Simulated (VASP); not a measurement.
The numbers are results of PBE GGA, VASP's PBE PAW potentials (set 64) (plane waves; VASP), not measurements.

The input files of a VASP run:

### POSCAR
```
ZrS2 monolayer
1
    3.6845666079    -0.0000000000    -0.0000000000
   -1.8422833039     3.1909282998     0.0000000000
   -0.0000000000    -0.0000000000    20.9073992529
S Zr
2 1
Direct
  0.6666670000   0.3333330000   0.4306516603
  0.3333330000   0.6666670000   0.5693483397
  0.0000000000   0.0000000000   0.5000000000
```

### INCAR
```
SYSTEM = ZrS2 monolayer
PREC = Normal
ENCUT = 400
EDIFF = 1E-6
NELM = 100
ALGO = Normal
LREAL = .FALSE.
LASPH = .TRUE.
ISMEAR = 0
SIGMA = 0.05
GGA = PE
LMAXMIX = 4
LWAVE = .TRUE.
LCHARG = .FALSE.
NELMIN = 4
LVHAR = .TRUE.
LORBIT = 11
```

**KPOINTS**
```
Automatic mesh
0
Gamma
12 12 1
0 0 0
```

POTCAR, in this order: S Zr_sv (PBE.64 set). Program: vasp_std. Read from the step before: WAVECAR.

The resulting files:

OUTCAR:
```
 ion  position               nearest neighbor table
   1  0.667  0.333  0.431-   3 2.57   3 2.57   3 2.57
   2  0.333  0.667  0.569-   3 2.57   3 2.57   3 2.57
   3  0.000  0.000  0.500-   1 2.57   2 2.57   1 2.57   2 2.57   1 2.57   2 2.57
  LATTYP: Found a hexagonal cell.
 ALAT       =     3.6845666079
 C/A-ratio  =     5.6743170847
 Subroutine PRICEL returns:
 Original cell was already a primitive cell.
 Subroutine GETGRP returns: Found 12 space group operations
The static configuration has the point symmetry D_3d.
The dynamic configuration has the point symmetry D_3d.
 Subroutine INISYM returns: Found 12 space group operations
 Subroutine IBZKPT returns following result:
 Found     19 irreducible k-points:

 Following reciprocal coordinates:
            Coordinates               Weight
  0.000000  0.000000  0.000000      1.000000
  0.083333 -0.000000  0.000000      6.000000
  0.166667  0.000000  0.000000      6.000000
  0.250000  0.000000  0.000000      6.000000
  0.333333  0.000000  0.000000      6.000000
  0.416667  0.000000  0.000000      6.000000
  0.500000  0.000000  0.000000      3.000000
...
```

### OSZICAR
```
       N       E                     dE             d eps       ncg     rms          rms(c)
DAV:   1    -0.214335453795E+02   -0.21434E+02   -0.47520E-04   640   0.270E-01    0.176E-02
DAV:   2    -0.214335347279E+02    0.10652E-04   -0.42863E-05   824   0.340E-02    0.796E-03
DAV:   3    -0.214335331279E+02    0.16000E-05   -0.25994E-06   728   0.891E-03    0.370E-03
DAV:   4    -0.214335313299E+02    0.17980E-05   -0.11990E-06   568   0.516E-03    0.171E-03
DAV:   5    -0.214335308677E+02    0.46223E-06   -0.18407E-07   456   0.214E-03
   1 F= -.21433531E+02 E0= -.21433531E+02  d E =-.460872E-23
```

### OUTCAR
```
------------------------ aborting loop because EDIFF is reached ----------------------------------------
  FORCE on cell =-STRESS in cart. coord.  units (eV):
  Direction    XX          YY          ZZ          XY          YZ          ZX
  --------------------------------------------------------------------------------------
  Total       -0.0475079     -0.0475079     -0.0643863     -0.0000000      0.0000000      0.0000000
  in kB       -0.3096512     -0.3096512     -0.4196630     -0.0000000      0.0000000      0.0000000
  external PRESSURE =      -0.3463218 kB  Pullay stress =       0.0000000 kB
  volume of cell :      245.81
      direct lattice vectors                 reciprocal lattice vectors
     3.684566608  0.000000000  0.000000000     0.271402340  0.156694213  0.000000000
    -1.842283304  3.190928300  0.000000000     0.000000000  0.313388427  0.000000000
     0.000000000  0.000000000 20.907399253     0.000000000  0.000000000  0.047829957
 POSITION                                       TOTAL-FORCE (eV/Angst)
 -----------------------------------------------------------------------------------
      1.84229      1.06364      9.00381         0.000000      0.000000      0.005406
     -0.00000      2.12729     11.90359        -0.000000      0.000000     -0.005406
      0.00000      0.00000     10.45370        -0.000000      0.000000      0.000000
 -----------------------------------------------------------------------------------
    total drift:                               -0.000000      0.000000      0.000000
  FREE ENERGIE OF THE ION-ELECTRON SYSTEM (eV)
  ---------------------------------------------------
  free  energy   TOTEN  =       -21.4335308677 eV

  energy  without entropy=      -21.4335308677  energy(sigma->0) =      -21.43353087

 total charge

# of ion       s       p       d       tot
------------------------------------------
    1        1.344   2.411   0.000   3.755
    2        1.344   2.411   0.000   3.755
    3        2.171   6.021   1.421   9.612
--------------------------------------------------
tot          4.858  10.843   1.421  17.122
```
(Selected blocks of OUTCAR.)

The cell is a sheet with vacuum, built from ZrS2 (1T layered).
